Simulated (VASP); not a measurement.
# TlI (Pm-3m) in VASP: G0W0 quasiparticle levels with r2SCAN

Aim: the G0W0 quasiparticle levels of TlI with r2SCAN.

Everything below comes from runs of VASP 6.6.1. Logs are shortened: lines on timing, memory, paths and dates and some standing lists are left out, and cuts for length are marked.

## (1) The cell of the first run

Symmetry: Pm-3m, No. 221, cubic system. Conventional cell: a = 4.244 Å, b = 4.244 Å, c = 4.244 Å, α = 90.00°, β = 90.00°, γ = 90.00°. Tl (site symmetry m-3m) has 8 I at 3.68 Å and 6 Tl at 4.24 Å within 4.8 Å. I (site symmetry m-3m) has 8 Tl at 3.68 Å and 6 I at 4.24 Å within 4.8 Å.

## (2) G0W0 quasiparticle levels, r2SCAN

Input file POSCAR:

```
TlI
1.0
    4.2441406592      0.0000000000      0.0000000000
    0.0000000000      4.2441406592      0.0000000000
    0.0000000000      0.0000000000      4.2441406592
Tl I
1 1
Direct
    0.0000000000      0.0000000000      0.0000000000
    0.5000000000      0.5000000000      0.5000000000
```

Input file INCAR.step1:

```
SYSTEM = TlI
PREC = Accurate
ENCUT = 500
EDIFF = 1E-8
ISMEAR = 0
SIGMA = 0.01
LREAL = .False.
LASPH = .True.
NELM = 60
ALGO = Normal
LWAVE = .True.
LCHARG = .False.
METAGGA = R2SCAN
LMIXTAU = .True.
```

Input file INCAR.step2:

```
SYSTEM = TlI
PREC = Accurate
ENCUT = 500
EDIFF = 1E-8
ISMEAR = 0
SIGMA = 0.01
LREAL = .False.
LASPH = .True.
NELM = 1
ALGO = Exact
LWAVE = .True.
LCHARG = .False.
METAGGA = R2SCAN
LMIXTAU = .True.
NBANDS = 298
LOPTICS = .True.
ISTART = 1
```

Input file INCAR.step3:

```
SYSTEM = TlI
PREC = Accurate
ENCUT = 500
EDIFF = 1E-8
ISMEAR = 0
SIGMA = 0.01
LREAL = .False.
LASPH = .True.
ALGO = EVGW0
LWAVE = .False.
LCHARG = .False.
METAGGA = R2SCAN
LMIXTAU = .True.
NELMGW = 1
NBANDS = 298
ENCUTGW = 140.0
NOMEGA = 96
PRECFOCK = Fast
ISTART = 1
NBANDSGW = 19
OMEGAMAX = 20
```

Input file KPOINTS:

```
Automatic mesh
0
Gamma
  4 4 4
  0 0 0
```

Potentials or basis: VASP PAW PBE potentials, release 64 (Tl_d_GW, I_GW).

On the command line:

```bash
cat potpaw_PBE.64/Tl_d_GW/POTCAR potpaw_PBE.64/I_GW/POTCAR > POTCAR
cp INCAR.step1 INCAR
mpirun -np 1 vasp_std > vasp.out
cp INCAR.step2 INCAR
mpirun -np 1 vasp_std > vasp.out
cp INCAR.step3 INCAR
mpirun -np 1 vasp_std > vasp.out
```

OUTCAR:

```text
SYSTEM = TlI
   PREC = Accurate
   ENCUT = 500
   EDIFF = 1E-8
   ISMEAR = 0
   LREAL = .False.
   LASPH = .True.
   METAGGA = R2SCAN
   NELMGW = 1
   ENCUTGW = 140.0
   PRECFOCK = Fast
   ISTART = 1

 ion  position               nearest neighbor table
   1  0.000  0.000  0.000-
   2  0.500  0.500  0.500-

  LATTYP: Found a simple cubic cell.
 ALAT       =     4.2441406592

  Lattice vectors:

 A1 = (   4.2441406592,   0.0000000000,   0.0000000000)
 A2 = (   0.0000000000,   4.2441406592,   0.0000000000)
 A3 = (   0.0000000000,   0.0000000000,   4.2441406592)

Analysis of symmetry for initial positions (statically):
=====================================================================
 Subroutine PRICEL returns:
 Original cell was already a primitive cell.

 Routine SETGRP: Setting up the symmetry group for a
 simple cubic supercell.

 Subroutine GETGRP returns: Found 48 space group operations
 (whereof 48 operations were pure point group operations)
 out of a pool of 48 trial point group operations.

The static configuration has the point symmetry O_h .

Analysis of symmetry for dynamics (positions and initial velocities):
=====================================================================
 Subroutine PRICEL returns:
 Original cell was already a primitive cell.

 Routine SETGRP: Setting up the symmetry group for a
 simple cubic supercell.

 Subroutine GETGRP returns: Found 48 space group operations
 (whereof 48 operations were pure point group operations)
 out of a pool of 48 trial point group operations.

The dynamic configuration has the point symmetry O_h .

 Subroutine INISYM returns: Found 48 space group operations
 (whereof 48 operations are pure point group operations),
 and found     1 'primitive' translations

----------------------------------------------------------------------------------------

                                     Primitive cell

  volume of cell :      76.4486

  direct lattice vectors                    reciprocal lattice vectors
     4.244140659  0.000000000  0.000000000     0.235618958  0.000000000  0.000000000
     0.000000000  4.244140659  0.000000000     0.000000000  0.235618958  0.000000000
     0.000000000  0.000000000  4.244140659     0.000000000  0.000000000  0.235618958

  length of vectors
     4.244140659  4.244140659  4.244140659     0.235618958  0.235618958  0.235618958

  position of ions in fractional coordinates (direct lattice)
     0.000000000  0.000000000  0.000000000
     0.500000000  0.500000000  0.500000000

  ion indices of the primitive-cell ions
   primitive index   ion index
                 1           1
                 2           2

----------------------------------------------------------------------------------------

 KPOINTS: Automatic mesh

Automatic generation of k-mesh.
 Grid dimensions read from file:
 generate k-points for:    4    4    4

 Generating k-lattice:

  Cartesian coordinates                     Fractional coordinates (reciprocal lattice)
     0.058904740  0.000000000  0.000000000     0.250000000  0.000000000  0.000000000
     0.000000000  0.058904740  0.000000000     0.000000000  0.250000000  0.000000000
     0.000000000  0.000000000  0.058904740     0.000000000  0.000000000  0.250000000

  Length of vectors
     0.058904740  0.058904740  0.058904740

  Shift w.r.t. Gamma in fractional coordinates (k-lattice)
     0.000000000  0.000000000  0.000000000

 Subroutine IBZKPT returns following result:
 ===========================================

 Found     10 irreducible k-points:

 Following reciprocal coordinates:
            Coordinates               Weight
  0.000000  0.000000  0.000000      1.000000
  0.250000  0.000000  0.000000      6.000000
  0.500000  0.000000  0.000000      3.000000
  0.250000  0.250000  0.000000     12.000000
  0.500000  0.250000  0.000000     12.000000
  0.500000  0.500000  0.000000      3.000000
  0.250000  0.250000  0.250000      8.000000
  0.500000  0.250000  0.250000     12.000000
  0.500000  0.500000  0.250000      6.000000
  0.500000  0.500000  0.500000      1.000000
   k-points           NKPTS =     10   k-points in BZ     NKDIM =     64   number of bands    NBANDS=    298
   number of dos      NEDOS =    301   number of ions     NIONS =      2
   total plane-waves  NPLWV =  32768
   dimension x,y,z NGX =    32 NGY =   32 NGZ =   32
   dimension x,y,z NGXF=    64 NGYF=   64 NGZF=   64
   ions per type =               1   1
   NGX,Y,Z   is equivalent  to a cutoff of  12.53, 12.53, 12.53 a.u.
   NGXF,Y,Z  is equivalent  to a cutoff of  25.07, 25.07, 25.07 a.u.
 SYSTEM =  TlI
   PREC   = accura    normal or accurate (medium, high low for compatibility)
   ISTART =      1    job   : 0-new  1-cont  2-samecut
   ICHARG =      0    charge: 1-file 2-atom 10-const
   ISPIN  =      1    spin polarized calculation?
   LNONCOLLINEAR =      F non collinear calculations
   LSORBIT =      F    spin-orbit coupling
   LASPH  =      T    aspherical Exc in radial PAW
   ENCUT  =  500.0 eV  36.75 Ry    6.06 a.u.   7.74  7.74  7.74*2*pi/ulx,y,z
   NELM   =     60;   NELMIN=  2; NELMDL=  0     # of ELM steps
   EDIFF  = 0.1E-07   stopping-criterion for ELM
   LREAL  =      F    real-space projection
   EDIFFG = 0.1E-06   stopping-criterion for IOM
   NSW    =      0    number of steps for IOM
   IBRION =     -1    ionic relax: 0-MD 1-quasi-New 2-CG
   NFREE  =      0    steps in history (QN), initial steepest desc. (CG)
   ISIF   =      0    stress and relaxation
   ISYM   =      3    0-nonsym 1-usesym 2-fastsym
   POTIM  = 0.5000    time-step for ionic-motion
   TEBEG  =    0.0;   TEEND  =   0.0 temperature during run
   PSTRESS=    0.0 pullay stress
   NELECT =      22.0000    total number of electrons
   NUPDOWN=      -1.0000    fix difference up-down
   EMIN   =  10.00;   EMAX   =-10.00  energy-range for DOS
   EFERMI =   0.00;   METHOD = LEGACY
   ISMEAR =     0;   SIGMA  =   0.01  broadening in eV -4-tet -1-fermi 0-gaus
   EFERMI_NEDOS =   21; number of points for ismear=-14 and -15
   IALGO  =     38    algorithm
   IMIX   =      4    mixing-type and parameters
     AMIX     =   0.40;   BMIX     =  1.00
     AMIX_MAG =   1.60;   BMIX_MAG =  1.00
  volume/ion in A,a.u.               =      38.22       257.95
  Fermi-wavevector in a.u.,A,eV,Ry     =   1.080835  2.042481 15.894376  1.168204
  Thomas-Fermi vector in A             =   2.216836
   LORBIT       =      0    0 simple, 1 ext, 2 COOP (PROOUT), +10 PAW based schemes
   METAGGA = R2SCAN    functional components
   LHFCALC =     T    Hartree Fock is set to
   PRECFOCK=fast      Normal, Fast or Accurate (Low or Medium for compatibility)
   ENCUT4O =  -1.0   cutoff for four orbital integrals eV
   NKREDX  =     1    reduce k-point grid by
   NKREDY  =     1    reduce k-point grid by
   NKREDZ  =     1    reduce k-point grid by
   AEXX    =    1.0000 exact exchange contribution
   HFSCREEN=    0.0000 screening length (either q_TF or 0.3 A-1)
   HFSCREENC=   0.0000 screening length for correlation (either q_TF or 0.3 A-1)
   ENCUTFOCK=  -1.0 apply spherical cutoff to Coloumb kernel
   IVDW    =     0    specifies the selected vdW correction
   LEPSILON=     F    determine dielectric tensor
   LRPA    =     F    only Hartree local field effects (RPA)
   LRPAFORCE           =     F    calculate RPA forces
   ENCUTGW             = 140.0    cutoff for response function in eV
   ENCUTGWSOFT         = 112.0    soft cutoff for Coulomb kernel in GW response function in eV
   ENCUTLF             =  -1.0    cutoff for local field effects
   NELMGW              =     1    number of iterations in solving QP/BSE equation
   NELMHF              =     1    number of iterations in the inner HF iteration
   NKREDLFX            =     1    NKREDLFY  =   1   NKREDLFZ  =   1
 non-spin polarized calculation
 Gauss-broadening in eV      SIGMA  =   0.01
  energy-cutoff  :      500.00
  volume of cell :       76.45
 maximum number of plane-waves:      1956
 NGX is ok and might be reduce to    32
  NGX = 18; NGY = 18; NGZ = 18
   NGX = 15   NGY = 15   NGZ = 15
 maximum number of plane-waves:       304
 NGX is ok and might be reduce to    18

 QP shifts <psi_nk| G(iteration)W_0 |psi_nk>: iteration 1
 for sc-GW calculations column KS-energies equals QP-energies in previous step
 and V_xc(KS)=  KS-energies - (<T + V_ion + V_H > + <T+V_H+V_ion>^1  + <V_x>^1)

 k-point   1 :       0.0000    0.0000    0.0000
  band No.  KS-energies  QP-energies   sigma(KS)   V_xc(KS)     V^pw_x(r,r')   Z            occupation Imag(sigma)

      1    -126.5392    -135.7239     -27.4292     -14.7731     -34.7114       0.7257       2.0000       0.5224
      2     -10.4060     -10.4815     -12.5385     -12.4324     -18.7197       0.7114       2.0000       1.1556
      3      -9.1014     -11.1464     -19.8127     -17.0273     -23.7787       0.7342       2.0000       0.1181
      4      -9.1014     -11.1464     -19.8127     -17.0273     -23.7787       0.7342       2.0000       0.1181
      5      -8.9996     -11.0726     -19.9731     -17.1757     -23.9627       0.7411       2.0000       0.1228
      6      -8.9996     -11.0726     -19.9731     -17.1757     -23.9627       0.7411       2.0000       0.1228
[... 11 lines left out ...]
     18      13.8624      13.9785      -8.6947      -8.8470      -3.9082       0.7631       0.0000      -0.3459
     19      13.8624      13.9785      -8.6947      -8.8470      -3.9082       0.7631       0.0000      -0.3459

 k-point   2 :       0.2500    0.0000    0.0000
  band No.  KS-energies  QP-energies   sigma(KS)   V_xc(KS)     V^pw_x(r,r')   Z            occupation Imag(sigma)

      1    -126.5393    -135.6844     -27.4292     -14.7736     -34.7115       0.7226       2.0000       0.5222
      2     -10.2461     -10.3207     -12.6615     -12.5525     -18.7699       0.6844       2.0000       1.0673
      3      -9.0989     -11.1489     -19.8194     -17.0331     -23.7844       0.7357       2.0000       0.1181
      4      -9.0631     -11.1207     -19.8647     -17.0769     -23.8270       0.7381       2.0000       0.1198
      5      -9.0167     -11.0823     -19.9412     -17.1451     -23.9350       0.7388       2.0000       0.1280
      6      -9.0167     -11.0823     -19.9412     -17.1451     -23.9350       0.7388       2.0000       0.1280
[... 11 lines left out ...]
     18      13.6927      13.7226      -8.1732      -8.2111      -3.2957       0.7884       0.0000      -0.4034
     19      13.6927      13.7226      -8.1732      -8.2111      -3.2957       0.7884       0.0000      -0.4034
[... 142 lines left out ...]
      1    -126.5391    -135.7889     -27.4294     -14.7729     -34.7114       0.7308       2.0000       0.5218
      2      -9.8611     -10.1589     -13.8238     -13.3731     -19.5416       0.6607       2.0000       0.8032
      3      -9.0487     -11.1036     -19.8740     -17.0829     -23.8759       0.7362       2.0000       0.1358
      4      -9.0487     -11.1036     -19.8740     -17.0829     -23.8759       0.7362       2.0000       0.1358
      5      -9.0152     -11.0901     -19.9465     -17.1543     -23.9005       0.7431       2.0000       0.1171
      6      -8.9725     -11.0569     -20.0165     -17.2212     -23.9668       0.7457       2.0000       0.1165
[... 11 lines left out ...]
     18      14.3312      14.6321      -8.9829      -9.3596      -3.9773       0.7989       0.0000      -0.5734
     19      16.4816      16.2482      -7.6217      -7.3159      -2.3754       0.7632       0.0000      -0.4334

 k-point  10 :       0.5000    0.5000    0.5000
  band No.  KS-energies  QP-energies   sigma(KS)   V_xc(KS)     V^pw_x(r,r')   Z            occupation Imag(sigma)

      1    -126.5390    -135.8116     -27.4294     -14.7720     -34.7113       0.7326       2.0000       0.5218
      2      -9.6389      -9.7038     -13.1120     -13.0114     -18.9486       0.6457       2.0000       0.8460
      3      -9.0734     -11.1241     -19.8197     -17.0320     -23.8314       0.7356       2.0000       0.1464
      4      -9.0734     -11.1241     -19.8197     -17.0320     -23.8314       0.7356       2.0000       0.1464
      5      -9.0734     -11.1241     -19.8197     -17.0320     -23.8314       0.7356       2.0000       0.1464
      6      -8.9716     -11.0574     -20.0180     -17.2225     -23.9671       0.7461       2.0000       0.1163
[... 11 lines left out ...]
     18      17.3022      17.4938      -9.2507      -9.4842      -3.8087       0.8207       0.0000      -0.7645
     19      17.3022      17.4938      -9.2507      -9.4842      -3.8087       0.8207       0.0000      -0.7645
```

It took 13 min on 1 thread of Intel Xeon 6975P-C (Granite Rapids), shared host; peak memory 1.2 GiB.

Results:

* Quasiparticle gap: 2.96 eV
* Least direct quasiparticle gap: 3.25 eV
* Band gap of the starting levels on the mesh: 2.16 eV
* Least direct gap of the starting levels on the mesh: 2.47 eV

Caveat: the k points lie up to 0.37 Å⁻¹ apart; bands, screening cutoff and mesh are small and nothing is extrapolated, so the quasiparticle values aren't converged; the structure was generated, so it needn't be the stable form of TlI; spin-orbit coupling is left out, which moves the levels of the heavy elements.
